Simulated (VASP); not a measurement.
OSZICAR of a VASP run on SnO2 (rutile):

### OSZICAR
```
...
RMM:  14    -0.164705267397E+03    0.80054E-03    0.42128E-03  2740   0.371E-03
RMM:  15    -0.164705136254E+03    0.13114E-03    0.50777E-03  2643   0.362E-03
RMM:  16    -0.164704815062E+03    0.32119E-03    0.97920E-03  2621   0.360E-03
 Linear response G [H, r] |phi>, progress :
  Direction:   3
       N       E                     dE             d eps       ncg     rms
RMM:   1    -0.123097362272E+03   -0.12310E+03    0.16679E+03  1879   0.357E+02
RMM:   2    -0.162798356964E+03   -0.39701E+02   -0.99056E+01  2604   0.709E+01
RMM:   3    -0.164583725216E+03   -0.17854E+01   -0.73969E+00  2735   0.173E+01
RMM:   4    -0.164761507809E+03   -0.17778E+00   -0.73412E-01  2863   0.484E+00
RMM:   5    -0.164777309100E+03   -0.15801E-01   -0.10841E-01  2857   0.156E+00
RMM:   6    -0.164778386880E+03   -0.10778E-02   -0.14958E-02  2957   0.533E-01
RMM:   7    -0.164778472433E+03   -0.85553E-04   -0.17895E-03  2956   0.180E-01
RMM:   8    -0.164778580728E+03   -0.10830E-03    0.14511E-04  3033   0.697E-02
RMM:   9    -0.164778577964E+03    0.27646E-05    0.59391E-04  3047   0.309E-02
RMM:  10    -0.164778575228E+03    0.27355E-05    0.67043E-04  3121   0.155E-02
RMM:  11    -0.164778542152E+03    0.33076E-04    0.83535E-04  3093   0.106E-02
RMM:  12    -0.164778583902E+03   -0.41751E-04    0.45146E-04  3025   0.867E-03
RMM:  13    -0.164778593463E+03   -0.95606E-05    0.33372E-04  2830   0.812E-03
RMM:  14    -0.164778550855E+03    0.42608E-04    0.80196E-04  2746   0.793E-03
RMM:  15    -0.164778557320E+03   -0.64654E-05    0.74177E-04  2664   0.777E-03
RMM:  16    -0.164778515530E+03    0.41790E-04    0.11068E-03  2625   0.777E-03
 Linear response to external field (no local field effect), progress :
  Direction:   1
       N       E                     dE             d eps       ncg     rms          rms(c)
RMM:   1    -0.217747623602E+00   -0.21775E+00    0.22267E+00  1713   0.103E+01
RMM:   2    -0.656154856098E+00   -0.43841E+00   -0.32073E-01  2734   0.231E+00
RMM:   3    -0.660654552504E+00   -0.44997E-02   -0.13109E-02  2827   0.561E-01
RMM:   4    -0.660968010717E+00   -0.31346E-03   -0.22006E-03  2862   0.192E-01
RMM:   5    -0.661032187583E+00   -0.64177E-04   -0.32803E-04  2897   0.653E-02
RMM:   6    -0.661040399364E+00   -0.82118E-05   -0.65577E-05  2896   0.222E-02
RMM:   7    -0.661041929964E+00   -0.15306E-05   -0.65268E-06  2886   0.733E-03
RMM:   8    -0.661042137077E+00   -0.20711E-06   -0.16046E-06  2863   0.246E-03
RMM:   9    -0.661042166321E+00   -0.29245E-07   -0.25852E-07  2705   0.844E-04
RMM:  10    -0.661042170162E+00   -0.38404E-08   -0.10996E-07  2111   0.339E-04
RMM:  11    -0.661042169857E+00    0.30487E-09    0.29789E-08  1842   0.208E-04
 Linear response to external field (no local field effect), progress :
  Direction:   2
       N       E                     dE             d eps       ncg     rms          rms(c)
RMM:   1    -0.228181773655E+00   -0.22818E+00    0.21030E+00  1721   0.997E+00
RMM:   2    -0.735930443986E+00   -0.50775E+00   -0.28663E-01  2736   0.231E+00
RMM:   3    -0.740469334860E+00   -0.45389E-02   -0.12795E-02  2843   0.545E-01
RMM:   4    -0.740791341718E+00   -0.32201E-03   -0.18213E-03  2866   0.183E-01
RMM:   5    -0.740862524483E+00   -0.71183E-04   -0.38565E-04  2905   0.638E-02
RMM:   6    -0.740869499841E+00   -0.69754E-05   -0.45734E-05  2900   0.208E-02
RMM:   7    -0.740870990368E+00   -0.14905E-05   -0.59050E-06  2892   0.734E-03
RMM:   8    -0.740871266820E+00   -0.27645E-06   -0.23985E-06  2845   0.268E-03
RMM:   9    -0.740871287069E+00   -0.20249E-07    0.82420E-09  2655   0.775E-04
RMM:  10    -0.740871287517E+00   -0.44760E-09    0.26630E-07  2075   0.350E-04
RMM:  11    -0.740871288873E+00   -0.13564E-08    0.37317E-08  1844   0.205E-04
 Linear response to external field (no local field effect), progress :
  Direction:   3
       N       E                     dE             d eps       ncg     rms          rms(c)
RMM:   1    -0.282990860667E+00   -0.28299E+00    0.21806E+00  1744   0.103E+01
RMM:   2    -0.749441484147E+00   -0.46645E+00   -0.24912E-01  2673   0.225E+00
RMM:   3    -0.754917400652E+00   -0.54759E-02   -0.12484E-02  2818   0.539E-01
RMM:   4    -0.755218710123E+00   -0.30131E-03   -0.17741E-03  2817   0.169E-01
RMM:   5    -0.755274384103E+00   -0.55674E-04   -0.31868E-04  2898   0.568E-02
RMM:   6    -0.755280627060E+00   -0.62430E-05   -0.54754E-05  2859   0.179E-02
RMM:   7    -0.755281776898E+00   -0.11498E-05   -0.37128E-06  2854   0.552E-03
RMM:   8    -0.755281895134E+00   -0.11824E-06   -0.11467E-06  2809   0.200E-03
RMM:   9    -0.755281906173E+00   -0.11039E-07   -0.79434E-08  2495   0.635E-04
RMM:  10    -0.755281907827E+00   -0.16537E-08    0.20432E-08  1973   0.258E-04
 Linear response to external field, progress :
  Direction:   1
       N       E                     dE             d eps       ncg     rms          rms(c)
RMM:   1    -0.222964698270E+00   -0.22296E+00    0.21649E+00  2565   0.101E+01
RMM:   2    -0.696034902260E+00   -0.47307E+00   -0.30360E-01  4101   0.231E+00    0.135E+00
RMM:   3    -0.686373864288E+00    0.96610E-02   -0.35278E-02  4198   0.962E-01    0.767E-01
RMM:   4    -0.692249708211E+00   -0.58758E-02   -0.68083E-03  4165   0.526E-01    0.289E-01
RMM:   5    -0.702707410192E+00   -0.10458E-01   -0.27897E-03  4287   0.307E-01    0.439E-02
RMM:   6    -0.702919796519E+00   -0.21239E-03   -0.38958E-04  4272   0.103E-01    0.277E-02
RMM:   7    -0.703448325230E+00   -0.52853E-03   -0.13736E-04  4162   0.439E-02    0.358E-03
RMM:   8    -0.703418872885E+00    0.29452E-04    0.64676E-06  4169   0.132E-02    0.240E-03
RMM:   9    -0.703448134770E+00   -0.29262E-04   -0.23774E-05  4214   0.504E-03    0.311E-04
RMM:  10    -0.703443125644E+00    0.50091E-05   -0.40233E-06  4443   0.149E-03    0.143E-04
RMM:  11    -0.703444543015E+00   -0.14174E-05   -0.82222E-06  4213   0.482E-04    0.303E-05
RMM:  12    -0.703444133878E+00    0.40914E-06   -0.85044E-06  3372   0.234E-04    0.235E-05
RMM:  13    -0.703444458520E+00   -0.32464E-06   -0.10239E-05  3125   0.171E-04    0.469E-06
 Linear response to external field, progress :
  Direction:   2
       N       E                     dE             d eps       ncg     rms          rms(c)
RMM:   1    -0.222964698984E+00   -0.22296E+00    0.21649E+00  2565   0.101E+01
RMM:   2    -0.696034884316E+00   -0.47307E+00   -0.30360E-01  4103   0.231E+00    0.135E+00
RMM:   3    -0.686372835039E+00    0.96620E-02   -0.35269E-02  4199   0.962E-01    0.767E-01
RMM:   4    -0.692250273899E+00   -0.58774E-02   -0.68098E-03  4166   0.526E-01    0.289E-01
RMM:   5    -0.702707511159E+00   -0.10457E-01   -0.27905E-03  4286   0.307E-01    0.439E-02
RMM:   6    -0.702919802530E+00   -0.21229E-03   -0.39133E-04  4272   0.103E-01    0.277E-02
RMM:   7    -0.703448459488E+00   -0.52866E-03   -0.13704E-04  4161   0.439E-02    0.358E-03
RMM:   8    -0.703418910581E+00    0.29549E-04    0.57116E-06  4166   0.132E-02    0.240E-03
RMM:   9    -0.703448223028E+00   -0.29312E-04   -0.24645E-05  4221   0.503E-03    0.311E-04
RMM:  10    -0.703443246534E+00    0.49765E-05   -0.53477E-06  4449   0.149E-03    0.143E-04
RMM:  11    -0.703444580969E+00   -0.13344E-05   -0.87642E-06  4203   0.479E-04    0.288E-05
RMM:  12    -0.703444167415E+00    0.41355E-06   -0.92305E-06  3353   0.235E-04    0.230E-05
RMM:  13    -0.703444416431E+00   -0.24902E-06   -0.10145E-05  3097   0.173E-04    0.386E-06
 Linear response to external field, progress :
  Direction:   3
       N       E                     dE             d eps       ncg     rms          rms(c)
RMM:   1    -0.282990860667E+00   -0.28299E+00    0.21806E+00  1744   0.103E+01
RMM:   2    -0.749441502252E+00   -0.46645E+00   -0.24912E-01  2673   0.225E+00    0.137E+00
RMM:   3    -0.739444342456E+00    0.99972E-02   -0.20617E-02  2678   0.847E-01    0.790E-01
RMM:   4    -0.755238254131E+00   -0.15794E-01   -0.14157E-02  2688   0.731E-01    0.890E-02
RMM:   5    -0.757327464425E+00   -0.20892E-02   -0.76889E-04  2729   0.183E-01    0.267E-02
RMM:   6    -0.757457106866E+00   -0.12964E-03   -0.11384E-04  2683   0.558E-02    0.487E-03
RMM:   7    -0.757527399390E+00   -0.70293E-04   -0.11114E-05  2821   0.169E-02    0.148E-03
RMM:   8    -0.757559077184E+00   -0.31678E-04   -0.29065E-06  2876   0.501E-03    0.289E-04
RMM:   9    -0.757564386575E+00   -0.53094E-05   -0.13698E-07  2876   0.151E-03    0.139E-04
RMM:  10    -0.757561252664E+00    0.31339E-05    0.30721E-07  2777   0.549E-04    0.303E-05
RMM:  11    -0.757560721358E+00    0.53131E-06   -0.18722E-08  2161   0.232E-04    0.123E-05
RMM:  12    -0.757560727554E+00   -0.61959E-08   -0.65136E-08  1646   0.148E-04    0.298E-06
```

**Question.** Do the RMM lines in this log mean that the ground state was run with ALGO = Fast or VeryFast?

**Answer.** No. They belong to the linear-response part (LEPSILON = .TRUE.), which labels its steps RMM here. The INCAR had ALGO = Normal, which uses blocked Davidson for the ground state.

**Question.** Did the last linear response to the field converge, and is its E the crystal's total energy?

**Answer.** It converged: the last dE and d eps are both smaller in size than EDIFF = 1E-8, well before NELM = 100 steps. Its E belongs to the response to the field and isn't the crystal's total energy (LDA (Ceperley-Alder, Perdew-Zunger), plane waves, VASP's LDA PAW potentials (set 64)).

The compound is SnO2 in the rutile structure. It was relaxed first.
